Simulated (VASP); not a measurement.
Given:

```yaml
crystal:
  lattice:
    - [0.00000, 3.30729, 3.30729]
    - [3.30729, 0.00000, 3.30729]
    - [3.30729, 3.30729, 0.00000]
  atoms:
    - { symbol: Sr, position: [0.00000, 0.00000, 0.00000] }
    - { symbol: Te, position: [0.50000, 0.50000, 0.50000] }
```

The numbers are results of PBEsol GGA, VASP's PBE PAW potentials (set 64) (plane waves; VASP), not measurements. Settings: 480 eV cut-off, 8×8×8 Γ-centred mesh, Gaussian smearing of 0.050 eV, potentials Sr_sv Te.

Unless said otherwise, spin-orbit coupling is left out, though it shifts the bands of the heavy elements here.

Each row applies one change to this cell, which was relaxed at other settings and keeps the small stress of the first row; at a fixed cut-off the stress holds a Pulay part, so it need not integrate to ΔE exactly. Stress is in GPa, positive when the cell is compressed; gaps are those on the k-mesh, and 0.00 means metallic.

```json
[
 {"change": "none", "ΔE (meV/atom)": "0.0", "σxx": "0.00", "σyy": "0.00", "σzz": "0.00", "largest shear component, with its sign (GPa)": "0.00", "largest force (eV/Å)": "0.000", "gap (eV)": "1.55"},
 {"change": "shear strain γ_xy = +0.5 %", "ΔE (meV/atom)": "0.0", "σxx": "0.01", "σyy": "0.01", "σzz": "0.01", "largest shear component, with its sign (GPa)": "-0.07", "largest force (eV/Å)": "0.000", "gap (eV)": "1.54"},
 {"change": "shear strain γ_xy = -0.5 %", "ΔE (meV/atom)": "0.0", "σxx": "0.01", "σyy": "0.01", "σzz": "0.01", "largest shear component, with its sign (GPa)": "0.07", "largest force (eV/Å)": "0.000", "gap (eV)": "1.54"},
 {"change": "shear strain γ_xy = +1.0 %", "ΔE (meV/atom)": "0.2", "σxx": "0.01", "σyy": "0.01", "σzz": "0.00", "largest shear component, with its sign (GPa)": "-0.15", "largest force (eV/Å)": "0.000", "gap (eV)": "1.53"},
 {"change": "shear strain γ_xy = -1.0 %", "ΔE (meV/atom)": "0.2", "σxx": "0.01", "σyy": "0.01", "σzz": "0.00", "largest shear component, with its sign (GPa)": "0.15", "largest force (eV/Å)": "0.000", "gap (eV)": "1.53"},
 {"change": "shear strain γ_xy = +1.5 %", "ΔE (meV/atom)": "0.4", "σxx": "0.01", "σyy": "0.01", "σzz": "0.00", "largest shear component, with its sign (GPa)": "-0.22", "largest force (eV/Å)": "0.000", "gap (eV)": "1.51"},
 {"change": "shear strain γ_xy = -1.5 %", "ΔE (meV/atom)": "0.4", "σxx": "0.01", "σyy": "0.01", "σzz": "0.00", "largest shear component, with its sign (GPa)": "0.22", "largest force (eV/Å)": "0.000", "gap (eV)": "1.51"},
 {"change": "shear strain γ_xy = +2.0 %", "ΔE (meV/atom)": "0.7", "σxx": "0.01", "σyy": "0.01", "σzz": "0.00", "largest shear component, with its sign (GPa)": "-0.30", "largest force (eV/Å)": "0.000", "gap (eV)": "1.50"},
 {"change": "shear strain γ_xy = -2.0 %", "ΔE (meV/atom)": "0.7", "σxx": "0.01", "σyy": "0.01", "σzz": "0.00", "largest shear component, with its sign (GPa)": "0.30", "largest force (eV/Å)": "0.000", "gap (eV)": "1.50"},
 {"change": "shear strain γ_xy = +2.5 %", "ΔE (meV/atom)": "1.0", "σxx": "0.01", "σyy": "0.01", "σzz": "0.00", "largest shear component, with its sign (GPa)": "-0.37", "largest force (eV/Å)": "0.000", "gap (eV)": "1.49"},
 {"change": "shear strain γ_xy = -2.5 %", "ΔE (meV/atom)": "1.0", "σxx": "0.01", "σyy": "0.01", "σzz": "0.00", "largest shear component, with its sign (GPa)": "0.37", "largest force (eV/Å)": "0.000", "gap (eV)": "1.49"},
 {"change": "shear strain γ_xy = +3.0 %", "ΔE (meV/atom)": "1.5", "σxx": "0.01", "σyy": "0.01", "σzz": "-0.01", "largest shear component, with its sign (GPa)": "-0.44", "largest force (eV/Å)": "0.000", "gap (eV)": "1.47"},
 {"change": "shear strain γ_xy = -3.0 %", "ΔE (meV/atom)": "1.5", "σxx": "0.01", "σyy": "0.01", "σzz": "-0.01", "largest shear component, with its sign (GPa)": "0.44", "largest force (eV/Å)": "0.000", "gap (eV)": "1.47"}
]
```

Failed runs are left out, and for metals the shear rows, which the mesh's noise covers.

The compound is SrTe in the rock salt structure.
